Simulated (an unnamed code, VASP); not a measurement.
## Ni (Ni strained to the junction's net) in two plane-wave programs

Aim: how closely do two programs agree when they are given the same cell, functional and k mesh? The structure shown is the end of the unnamed-code relaxation below.

Method: plane waves, with VASP 6.6.1 beside it; PBE, in the unnamed code.

### 1. Set-up

The structure is cubic, space group Fm-3m (No. 225). The conventional cell has a = 3.521 Å, b = 3.521 Å, c = 3.521 Å, α = 90.00°, β = 90.00°, γ = 90.00°. Nearest to Ni lie 12 Ni at 2.49 Å.

### 2. The unnamed code: relaxation, PBE

The unnamed code runs on its default PAW (the set named soft_2) files.

This run makes the geometry at which the two programs are then compared.

The input, input.yaml:

```yaml
crystal:
  lattice:
    - [2.49, 0.0, 0.0]
    - [-1.245, 2.1564032554, 0.0]
    - [0.0, 0.0, 6.0951314108]
  atoms:
    - { symbol: Ni, position: [0.0, 0.0, 0.0], spin: 0.7 }
    - { symbol: Ni, position: [0.3333333333, 0.6666666667, 0.3333333333], spin: 0.7 }
    - { symbol: Ni, position: [0.6666666667, 0.3333333333, 0.6666666667], spin: 0.7 }
magnetization:
  spin_polarized: true
kpoints:
  mp_grid: { grid: [18, 18, 5] }
scf:
  occupations: { method: fermi_dirac, width: 0.1 }
  max_iter: 150
hamiltonian:
  xc: pbe
relax:
  f_tol: 0.01
  max_steps: 40
  cell: { fix: [a, b, angles] }
```

The run is started by

```sh
dft run input.yaml --threads 4 --pin off --max-ram 10240MiB --backend cpu --events-out ev --progress --plain --runs-dir out
```

Numbers of over 12 decimals in the logs are rounded to 6 here.

What it wrote:

```text
Engine: dft, aarch64-unknown-linux-gnu
Pseudopotentials: kind: paw
Pseudopotential: Ni, paw, valence charge 18, recommended cutoff 420 eV (normal), Ni.paw
Functional definition: PBE
  parameter kappa = 0.804
  parameter beta = 0.066725
  exchange = pbe_x(kappa = kappa, mu = beta*pi^2/3)
  correlation = pbe_c(beta = beta)
Crystal: 3 atoms, lattice volume = 32.727 Å³
Basis set: ecut = 420 eV, 591 PW (Γ), exchange–correlation on 36×36×90 points (8 copies of the dense FFT grid, shifted against one another)
Bands: 34, of which v1, the nominal top of the filled ones, is band 27 counted from 1 (26 counted from 0)
Symmetry: 36 space group operations
Space group: R-3m (ITA 166), of the structure as read, at distance tolerance 3.2e-5 Å
Magnetic group: BNS 166.97 (UNI 1327), of the structure as read, at distance tolerance 3.2e-5 Å
k-points: 165 of 1620
Non-local potential: Ni, projectors of the file, l = 0: 3, l = 1: 2, l = 2: 3, l = 3: 1
PAW form: soft (Blöchl's): semilocal exchange-correlation on the pseudo side does not see the compensation charge
PAW one-centre angular grid: Ni, 590 points (default); XC on 64 Gauss nodes
Initial density: superposition of atomic densities (chi_scale 0.1, normalization cell)
Starting moments: Σ|m| = 2.1 μB on 3 of 3 sites
Initial wavefunctions: pseudopotential atomic-orbital guess
Functional: x = pbe(κ = 0.804, μ = 0.219515), c = pbe(β = 0.066725)
iter 1 solved again at ethr=2.61e-3 eV; its pass at ethr=3.10e-3 eV (dr2=1.41e0 eV) is discarded
SCF iter   1: F=—  HF=-17516.816548 eV  |F-HF|=—  |Δ(HF+E_count)|=         —  Δρ=6.59e-2 (↑1.90e-2 ↓6.59e-2)  dr2=1.41e0  dr2_m=1.74e-1  M=2.180 μB ∫|m|=2.300 μB  β_m=0.30  ethr=2.61e-3  ⟨swp⟩=1.0  Hψ=49873  notcnv=0
Mixer restart at iter 1: flushing history
preconditioner: auto → Kerker (q_TF=auto, 2.966 Å⁻¹)  [metal: Δε(μ)=0.000 eV  Ē_g=8.892 eV  σ=0.100 eV  W_gap=0.00  n_scr=10 (ndim 8)  ℏωp=35.6 eV  f_vac=0.000  D(μ)=5.20/eV (n_scr^D=82)]
spin=Collinear: Kerker preconditioning applied to the charge; magnetization (m = ρ↑ − ρ↓) channel mixes plain (no charge-response kernel on spin).
SCF iter   2: F=—  HF=-17516.724187 eV  |F-HF|=—  |Δ(HF+E_count)|=   9.24e-2  Δρ=2.52e-2 (↑2.52e-2 ↓1.60e-2)  dr2=3.92e-2  dr2_m=9.04e-2  M=2.143 μB ∫|m|=2.299 μB  β_m=0.31  ethr=2.61e-3  ⟨swp⟩=2.0  Hψ=17305  notcnv=0
SCF iter   3: F=—  HF=-17517.668583 eV  |F-HF|=—  |Δ(HF+E_count)|=         —  Δρ=2.57e-2 (↑2.57e-2 ↓9.41e-3)  dr2=6.85e-2  dr2_m=6.45e-2  M=2.163 μB ∫|m|=2.352 μB  β_m=0.31  ethr=7.27e-5  ⟨swp⟩=2.1  Hψ=20689  notcnv=0  defer=161
Mixer restart at iter 3: flushing history
SCF iter   4: F=—  HF=-17518.299838 eV  |F-HF|=—  |Δ(HF+E_count)|=   6.31e-1  Δρ=1.81e-2 (↑1.81e-2 ↓7.17e-3)  dr2=7.66e-2  dr2_m=1.65e-2  M=2.091 μB ∫|m|=2.300 μB  β_m=0.66  ethr=7.27e-5  ⟨swp⟩=2.2  Hψ=18627  notcnv=0  defer=163
SCF iter   5: F=—  HF=-17519.165143 eV  |F-HF|=—  |Δ(HF+E_count)|=   8.65e-1  Δρ=1.11e-2 (↑4.20e-3 ↓1.11e-2)  dr2=5.00e-2  dr2_m=5.82e-3  M=1.930 μB ∫|m|=2.181 μB  β_m=0.83  ethr=7.27e-5  ⟨swp⟩=2.1  Hψ=22391  notcnv=0  defer=177
SCF iter   6: F=—  HF=-17519.237343 eV  |F-HF|=—  |Δ(HF+E_count)|=   7.22e-2  Δρ=5.91e-3 (↑2.06e-3 ↓5.91e-3)  dr2=1.36e-2  dr2_m=1.57e-3  M=1.888 μB ∫|m|=2.149 μB  β_m=0.85  ethr=7.27e-5  ⟨swp⟩=1.9  Hψ=15406  notcnv=0  defer=177
SCF iter   7: F=—  HF=-17519.247345 eV  |F-HF|=—  |Δ(HF+E_count)|=   1.00e-2  Δρ=3.08e-3 (↑2.71e-3 ↓3.08e-3)  dr2=4.93e-3  dr2_m=1.62e-5  M=1.879 μB ∫|m|=2.143 μB  β_m=0.64  ethr=2.51e-5  ⟨swp⟩=2.1  Hψ=18639  notcnv=0  defer=213
SCF iter   8: F=—  HF=-17519.245451 eV  |F-HF|=—  |Δ(HF+E_count)|=   1.89e-3  Δρ=7.52e-4 (↑7.52e-4 ↓5.29e-4)  dr2=1.77e-4  dr2_m=7.05e-6  M=1.875 μB ∫|m|=2.140 μB  β_m=0.82  ethr=9.12e-6  ⟨swp⟩=2.1  Hψ=15338  notcnv=0  defer=213
SCF iter   9: F=—  HF=-17519.245402 eV  |F-HF|=—  |Δ(HF+E_count)|=   4.86e-5  Δρ=3.32e-4 (↑2.81e-4 ↓3.32e-4)  dr2=5.61e-5  dr2_m=2.93e-7  M=1.873 μB ∫|m|=2.138 μB  β_m=0.83  ethr=3.28e-7  ⟨swp⟩=2.4  Hψ=18674  notcnv=0  defer=213
SCF iter  10: F=—  HF=-17519.245380 eV  |F-HF|=—  |Δ(HF+E_count)|=   2.27e-5  Δρ=7.22e-5 (↑4.80e-5 ↓7.22e-5)  dr2=2.43e-6  dr2_m=5.16e-8  M=1.872 μB ∫|m|=2.137 μB  β_m=0.92  ethr=1.04e-7  ⟨swp⟩=2.1  Hψ=15287  notcnv=0  defer=213
SCF iter  11: F=—  HF=-17519.245379 eV  |F-HF|=—  |Δ(HF+E_count)|=   7.46e-7  Δρ=6.23e-6 (↑4.37e-6 ↓6.23e-6)  dr2=2.09e-8  dr2_m=3.10e-10  M=1.872 μB ∫|m|=2.137 μB  β_m=0.96  ethr=4.51e-9  ⟨swp⟩=2.0  Hψ=15608  notcnv=0  defer=213
SCF iter  12: F=-17519.245379 eV  HF=-17519.245379 eV  |F-HF|=2.36e-9  |Δ(HF+E_count)|=   1.12e-9  Δρ=2.63e-6 (↑1.45e-6 ↓2.63e-6)  dr2=2.93e-9  dr2_m=1.27e-10  M=1.872 μB ∫|m|=2.137 μB  ethr=3.86e-11  ⟨swp⟩=2.2  Hψ=37607  notcnv=0
SCF 1 converged in 12 iterations: F = -17519.245379 eV  dr2 = 2.93e-9
  greatest PAW one-centre occupation: 1.001 electrons in one spin orbital (limit 2), on the Ni atom at site 2 (counted from 0), in its partial waves of l = 1
relax step   1: F+E_penalty+E_count = -17519.24537888 eV  Δ(F+E_penalty+E_count) = +0.000e0 eV  max|allowed force component| = 6.381e-27 eV/Å  Δτ_max = 0.0000 Å  P = -0.014 GPa  Ω = 32.727 Å³  fix = [a, b, alpha, beta, gamma]  reactions: a -0.099, b -0.099 GPa  (12 SCF iters, dr2 threshold 1.00e-7 eV, accepted)
[...]
relax step   2: F+E_penalty+E_count = -17519.24538126 eV  Δ(F+E_penalty+E_count) = -2.379e-6 eV  max|allowed force component| = 1.580e-28 eV/Å  Δτ_max = 0.0000 Å  P = -0.052 GPa  Ω = 32.734 Å³  energy of the carried Pulay correction = -2.194e-6 eV  fix = [a, b, alpha, beta, gamma]  reactions: a -0.121, b -0.121 GPa  (5 SCF iters, dr2 threshold 6.09e-8 eV, accepted)
[...]
relax step   3: F+E_penalty+E_count = -17519.24538073 eV  Δ(F+E_penalty+E_count) = +5.309e-7 eV  max|allowed force component| = 4.014e-28 eV/Å  Δτ_max = 0.0000 Å  P = -0.095 GPa  Ω = 32.741 Å³  energy of the carried Pulay correction = -4.838e-6 eV  fix = [a, b, alpha, beta, gamma]  reactions: a -0.144, b -0.144 GPa  (6 SCF iters, dr2 threshold 1.82e-8 eV, accepted)
[...]
relax step   4: F+E_penalty+E_count = -17519.24538601 eV  Δ(F+E_penalty+E_count) = -5.278e-6 eV  max|allowed force component| = 4.236e-29 eV/Å  Δτ_max = 0.0000 Å  P = -0.095 GPa  Ω = 32.741 Å³  fix = [a, b, alpha, beta, gamma]  reactions: a -0.144, b -0.144 GPa  stress off target by 3.15e-3 GPa on what of the cell is left free  SCF on the basis re-selected at this cell (its energy is not comparable with the rows above)  (6 SCF iters)
basis re-selected at this cell: Δ(F+E_penalty+E_count) = -5.278e-6 eV, ΔP = -0.000 GPa vs the last step (what re-selecting the basis moved, of the pressure what is left beyond the Pulay correction that the steps carried, after the strain that the cell walked since its last selection, with what the two solves' SCF thresholds leave and, on support functions, any second-order correction that the steps lacked; it is no m [...]
SCF converged after 6 iterations
Magnetization: 1.8726 μB (27.9363 up, 26.0637 down)
Absolute magnetization: 2.1398 μB (∫|ρ↑−ρ↓|, with the PAW one-centre terms)
Spin contamination: 0.0206 ħ² per cell (⟨S²⟩ above its minimum at these occupations)
Per-site moments (μB) at R_I (Å): [(0.662013, 1.026946), (0.662013, 1.026946), (0.662013, 1.026946)]
Free energy (F): -17519.245386 eV
Harris-Foulkes:  -17519.245386 eV  (|F-HF|=0.00e0)
Internal energy: -17519.085715 eV  (E = F + TS)
E sigma→0 (E₀):  -17519.165551 eV
Entropy (-TS):   -0.159671 eV (-53.224 meV/atom)
Fermi energy:    18.106161 eV
--- Per-component energies (eV) ---
  E_band       = -856.058024
  E_kinetic    = 846.152004
  E_local      = -10326.690314  (includes V_loc(G=0)·N_el)
  E_nonlocal   = 1906.852140
  E_hartree    = 4310.432479
  E_xc         = -254.300324
  E_vxc        = -327.913841  (∫ρ·V_xc dr)
  E_paw        = -4889.025096  (= ΣΔE_a)
  E_vpaw       = -1575.324954  (= ΣTr[D̂ρ^β])
  E_aug_tail   = 0.001783  (compensation charges beyond the density's cutoff)
  E_ewald      = -9112.508386
  E_smearing   = -0.159671  (= −TS)
  E_closure    = 0.000000  (closes the sum)
  Σ components = -17519.245386   (vs F -17519.245386, Δ=0.00e0)
--- Forces (eV/Å), atoms counted from 1 ---
  atom   1  Ni    -0.00000000     0.00000000    -0.00000000
  atom   2  Ni    -0.00000000     0.00000000     0.00000000
  atom   3  Ni     0.00000000     0.00000000    -0.00000000
  max |Σ_I F_I| component: 2.90e-29 eV/Å
--- Stress (GPa, compression-positive) ---
       -0.144472       0.000000      -0.000000
        0.000000      -0.144472       0.000000
       -0.000000       0.000000       0.003153
  P = ⅓ Tr σ = -0.0953 GPa (-0.953 kbar)
--- Relaxed structure (3 steps of the walk, 3 accepted, 1 SCFs on fresh bases) ---
  F+E_penalty+E_count = -17519.24538601 eV   max|allowed force component| = 4.236e-29 eV/Å   (the final SCF, on the basis selected at the relaxed cell)
  cell:  # Å, volume = 32.7409 Å³
    - [2.490000, 0, 0]
    - [-1.245000, 2.156403, 0]
    - [0, 0, 6.097631]
  atoms:
    - { symbol: Ni, position: [0, 0, 0] }
    - { symbol: Ni, position: [0.333333, 0.666667, 0.333333] }
    - { symbol: Ni, position: [0.666667, 0.333333, 0.666667] }
```

Elapsed: 21 s, on 4 threads of Arm Neoverse V1, shared host; peak memory 0.55 GiB.

Reading the cycles: dr2 is the Hartree energy of the density residual (eV), the measure of convergence; HF is the Harris–Foulkes estimate of the energy, which meets the free energy F at convergence.

### 3. VASP: single point, PBE

The same cell, functional, mesh and smearing now go to VASP, with its own data sets.

Lines of VASP's logs that name or quote its potential files are left out.

The input, INCAR:

```
SYSTEM = Ni
PREC = Accurate
ENCUT = 600
EDIFF = 1E-06
NELM = 200
ISMEAR = -1
SIGMA = 0.1
LREAL = .FALSE.
ALGO = Normal
GGA = PE
NBANDS = 24
ISPIN = 2
MAGMOM = 0.66 0.66 0.66
LASPH = .TRUE.
LMAXMIX = 4
LORBIT = 11
LWAVE = .FALSE.
LCHARG = .FALSE.
ISIF = 2
GGA_COMPAT = .FALSE.
KPAR = 2
```

The input, POSCAR:

```
Ni
1.0
    2.4900000000      0.0000000000      0.0000000000
   -1.2450000000      2.1564032554      0.0000000000
    0.0000000000      0.0000000000      6.0976309462
Ni
3
Direct
    0.0000000000      0.0000000000      0.0000000000
    0.3333333333      0.6666666667      0.3333333333
    0.6666666667      0.3333333333      0.6666666667
```

The input, KPOINTS:

```
Automatic mesh
0
Gamma
18 18 5
0 0 0
```

PAW data sets: Ni (PBE family, release 64).

The run is started by

```sh
mpirun -np 2 vasp_std
```

What it wrote:

```text
[banner, memory and clock lines left out]
running    2 mpi-ranks, on    1 nodes
 distrk:  each k-point on    1 cores,    2 groups
 distr:  one band on    1 cores,    1 groups

 POSCAR found type information on POSCAR Ni
 POSCAR found :  1 types and       3 ions
 LDA part: xc-table for (Slater+PW92), standard interpolation
 POSCAR, INCAR and KPOINTS ok, starting setup
 FFT: planning ... GRIDC
 FFT: planning ... GRID_SOFT
 FFT: planning ... GRID
 WAVECAR not read
 entering main loop
       N       E                     dE             d eps       ncg     rms          rms(c)
DAV:   1     0.175679467906E+03    0.17568E+03   -0.14515E+04 16560   0.195E+03
DAV:   2    -0.105754724067E+02   -0.18625E+03   -0.17392E+03 15928   0.315E+02
DAV:   3    -0.194530320961E+02   -0.88776E+01   -0.85366E+01 18536   0.922E+01
DAV:   4    -0.195742675616E+02   -0.12124E+00   -0.12118E+00 19624   0.973E+00
DAV:   5    -0.195777508676E+02   -0.34833E-02   -0.34832E-02 18832   0.145E+00    0.171E+01
DAV:   6    -0.175088482981E+02    0.20689E+01   -0.18505E+01 17432   0.758E+01    0.104E+01
DAV:   7    -0.165444454273E+02    0.96440E+00   -0.37861E+00 18248   0.315E+01    0.326E+00
DAV:   8    -0.165029930411E+02    0.41452E-01   -0.40429E-02 21360   0.220E+00    0.155E+00
DAV:   9    -0.164961375429E+02    0.68555E-02   -0.20395E-03 24128   0.476E-01    0.478E-01
DAV:  10    -0.164947354037E+02    0.14021E-02   -0.39833E-04 20640   0.218E-01    0.147E-01
DAV:  11    -0.164946025526E+02    0.13285E-03   -0.22499E-04 21784   0.192E-01    0.374E-02
DAV:  12    -0.164945914722E+02    0.11080E-04   -0.18008E-05 19608   0.450E-02    0.194E-02
DAV:  13    -0.164945918306E+02   -0.35837E-06   -0.23869E-06 16304   0.141E-02
   1 F= -.16494592E+02 E0= -.16413835E+02  d E =-.161514E+00  mag=     1.8350
```

OUTCAR, selected parts (step 3):

```text
ion  position               nearest neighbor table
   1  0.000  0.000  0.000-   2 2.49   3 2.49   2 2.49   3 2.49   3 2.49   2 2.49
   2  0.333  0.667  0.333-   1 2.49   1 2.49   1 2.49   3 2.49   3 2.49   3 2.49
   3  0.667  0.333  0.667-   1 2.49   1 2.49   1 2.49   2 2.49   2 2.49   2 2.49

  LATTYP: Found a hexagonal cell.
 ALAT       =     2.4900000000
 C/A-ratio  =     2.4488477696

 Subroutine GETGRP returns: Found 12 space group operations
 (whereof 12 operations were pure point group operations)

The static configuration has the point symmetry D_3d.

 Found    165 irreducible k-points:

   k-points           NKPTS =    165   k-points in BZ     NKDIM =    165   number of bands    NBANDS=     24

   dimension x,y,z NGX =    20 NGY =   20 NGZ =   50
   dimension x,y,z NGXF=    40 NGYF=   40 NGZF=  100

   ENCUT  =  600.0 eV  44.10 Ry    6.64 a.u.   4.97  4.97 12.18*2*pi/ulx,y,z

   NELECT =      30.0000    total number of electrons

 k-points in reciprocal lattice and weights: Automatic mesh
   0.00000000  0.00000000  0.00000000       0.001
   0.05555556  0.00000000  0.00000000       0.004
   0.11111111  0.00000000  0.00000000       0.004
   0.16666667  0.00000000  0.00000000       0.004
   0.22222222  0.00000000  0.00000000       0.004
   0.27777778  0.00000000  0.00000000       0.004
   0.33333333  0.00000000  0.00000000       0.004
   0.38888889  0.00000000  0.00000000       0.004
   0.44444444  0.00000000  0.00000000       0.004
[...]
-0.27777778 -0.38888889  0.40000000       0.007
   0.33333333  0.33333333  0.40000000       0.002

 average (electrostatic) potential at core
       1 -82.0402       2 -82.0403       3 -82.0403

 E-fermi :   9.3213

 spin component 1
 k-point     1 :       0.0000    0.0000    0.0000
  band No.  band energies     occupation
    ...
     14       8.0819      1.00000
     15       8.4068      0.99989
     16       8.4068      0.99989
     17       8.4068      0.99989
     18       8.4068      0.99989
     19      19.8168      0.00000
     20      19.8168      0.00000
     21      32.3358      0.00000
     22      32.3358      0.00000
     23      33.0286      0.00000
    ...

 k-point     2 :       0.0556    0.0000    0.0000
  band No.  band energies     occupation
    ...
     14       8.0839      1.00000
     15       8.2848      0.99997
     16       8.4385      0.99985
     17       8.5145      0.99969
     18       8.6477      0.99881
     19      19.8895      0.00000
     20      19.8916      0.00000
     21      30.8296      0.00000
     22      31.7853      0.00000
     23      32.4592      0.00000
    ...

 k-point     3 :       0.1111    0.0000    0.0000
  band No.  band energies     occupation
    ...
     14       8.0950      1.00000
     15       8.1542      0.99999
     16       8.6047      0.99923
     17       8.6944      0.99811
     18       9.0455      0.94039
     19      20.1049      0.00000
     20      20.1205      0.00000
     21      28.1517      0.00000
     22      30.6966      0.00000
     23      30.7635      0.00000
    ...

 k-point     4 :       0.1667    0.0000    0.0000
  band No.  band energies     occupation
    ...
     13       7.9250      1.00000
     14       8.0266      1.00000
     15       8.1310      0.99999
     16       8.6765      0.99842
     17       9.0524      0.93641
     18       9.5108      0.13072
     19      20.4609      0.00000
     20      20.5015      0.00000
     21      25.4628      0.00000
     22      28.8916      0.00000
    ...

 k-point     5 :       0.2222    0.0000    0.0000
  band No.  band energies     occupation
    ...
     12       7.7354      1.00000
     13       7.9074      1.00000
     14       7.9422      1.00000
     15       8.2125      0.99998
     16       8.7310      0.99728
     17       9.4523      0.21257
     18      10.0217      0.00091
     19      20.9382      0.00000
     20      20.9545      0.00000
     21      22.9967      0.00000
    ...

 k-point     6 :       0.2778    0.0000    0.0000
  band No.  band energies     occupation
    ...
     12       8.0379      1.00000
     13       8.0454      1.00000
     14       8.0494      1.00000
     15       8.3459      0.99994
     16       8.7705      0.99596
     17       9.8819      0.00366
     18      10.5977      0.00000
     19      20.0034      0.00000
     20      21.5720      0.00000
     21      22.2412      0.00000
    ...

  Total       -0.0713438     -0.0713438     -0.0433972      0.0000000      0.0000000      0.0000000
  in kB       -3.4912120     -3.4912120     -2.1236461      0.0000000      0.0000000      0.0000000
  external PRESSURE =      -3.0353567 kB  Pullay stress =       0.0000000 kB

  energy-cutoff  :      600.00
  volume of cell :       32.74
      direct lattice vectors                 reciprocal lattice vectors
     2.490000000  0.000000000  0.000000000     0.401606426  0.231867578  0.000000000
    -1.245000000  2.156403255  0.000000000     0.000000000  0.463735156  0.000000000
     0.000000000  0.000000000  6.097630946     0.000000000  0.000000000  0.163998118

 POSITION                                       TOTAL-FORCE (eV/Angst)
 -----------------------------------------------------------------------------------
      0.00000      0.00000      0.00000        -0.000000     -0.000000     -0.000000
     -0.00000      1.43760      2.03254         0.000000      0.000000      0.000000
      1.24500      0.71880      4.06509         0.000000     -0.000000     -0.000000
 -----------------------------------------------------------------------------------
    total drift:                               -0.000000      0.000000     -0.000000

  FREE ENERGIE OF THE ION-ELECTRON SYSTEM (eV)
  ---------------------------------------------------
  free  energy   TOTEN  =       -16.4945918306 eV

  energy  without entropy=      -16.3330775351  energy(sigma->0) =      -16.41383468

 total charge
# of ion       s       p       d       tot
------------------------------------------
    1        0.496   0.495   8.314   9.305
    2        0.496   0.495   8.314   9.305
    3        0.496   0.495   8.314   9.305
--------------------------------------------------
tot          1.488   1.484  24.942  27.914

 magnetization (x)
# of ion       s       p       d       tot
------------------------------------------
    1       -0.006  -0.024   0.654   0.623
    2       -0.006  -0.024   0.654   0.623
    3       -0.006  -0.024   0.654   0.623
--------------------------------------------------
tot         -0.019  -0.072   1.961   1.870

[... 6 further parts left out ...]
```

The run ends at a pressure of -0.30 GPa.

### 4. Comparison

Known differences besides the potentials themselves: VASP starts from the moments at which the unnamed code ended; the data sets hold 54 valence electrons in the unnamed code (on its default PAW (the set named soft_2) files) and 30 in VASP; the cutoff is 420 eV in the unnamed code and 600 eV in VASP; the unnamed code's pressure holds a Pulay correction, VASP's none; site moments are counted in spheres of each program's own size. Total energies have different zeros and are not compared.

Compared:

```
          quantity  unnamed  VASP  difference
    pressure (GPa)   -0.10  -0.30       +0.21
 total moment (μB)    1.87   1.83       +0.04
moment on Ni1 (μB)    0.66   0.62       +0.04
moment on Ni2 (μB)    0.66   0.62       +0.04
moment on Ni3 (μB)    0.66   0.62       +0.04
```

### 5. Summary of results

| Item | Value |
| --- | --- |
| difference in total moment (single point, PBE) | 0.038 μB |

The difference in total moment is 0.038 μB (single point, PBE). The data sets hold unlike numbers of valence electrons (54 in the unnamed code and 30 in VASP), so part of the differences may come from the potentials. How closely two codes agree says nothing of how well the functional describes the real material.

[Lines on the potential files, build, host, timing and source positions are cut from VASP's logs without a mark.]

[Logs are printed without paths, hosts, clocks, repeated set-up lines and the standing remarks that a program may print on its own settings, such as how far it seeks lower states.]

[Hosts, paths, dates, database ids (printed as entryN), source tags and the programs' standing remarks are cut or masked in the printed files.]

[VASP runs that did not converge can be left out without a line of their own.]
